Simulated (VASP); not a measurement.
Here is a VASP 6.6.1 calculation.

The input INCAR:

```
SYSTEM = Na3N
PREC     = Accurate       ! precision mode
ENCUT    = 520            ! plane-wave cutoff, eV
EDIFF    = 1E-6           ! SCF threshold, eV
ISMEAR   = 0              ! smearing method
SIGMA    = 0.1            ! smearing width, eV
LREAL    = .False.        ! projectors in reciprocal space
LASPH    = .True.         ! aspherical terms in the spheres
NELM     = 100            ! most SCF steps
ALGO     = Normal         ! electronic algorithm
ISIF     = 2              ! what is computed and relaxed
LWAVE    = .False.        ! write WAVECAR
LCHARG   = .False.        ! write CHGCAR
GGA      = PE             ! functional
NBANDS   = 21             ! bands
```

KPOINTS

```
Automatic mesh
0
Gamma
  6 6 6
  0 0 0
```

File POSCAR:

```
Na3N
1.0
    4.6127029500      0.0000000000      0.0000000000
   -2.3063514700      3.9947179300      0.0000000000
    0.0000000000      0.0000000000      3.4961969000
Na N
3 1
Direct
    0.5000000000      0.0000000000      0.5000000000
    0.0000000000      0.5000000000      0.5000000000
    0.5000000000      0.5000000000      0.5000000000
    0.0000000000      0.0000000000      0.0000000000
```

Potentials or basis: VASP PAW PBE potentials, release 64 (Na_pv, N).

Launch:

```sh
$ cat potpaw_PBE.64/Na_pv/POTCAR potpaw_PBE.64/N/POTCAR > POTCAR
$ mpirun -np 1 vasp_std > vasp.out
```

(1) What does it give for the band gap on the k mesh?

(2) Estimate the pressure.

## Answers

(1) none (metal or under the smearing width).

(2) 3.8 GPa.

Cost: the PBE single point behind this (4 atoms in its input) took 40 s of wall time on one MPI rank of AMD EPYC 7R13 (Zen 3). The host was shared, so the time is rough.
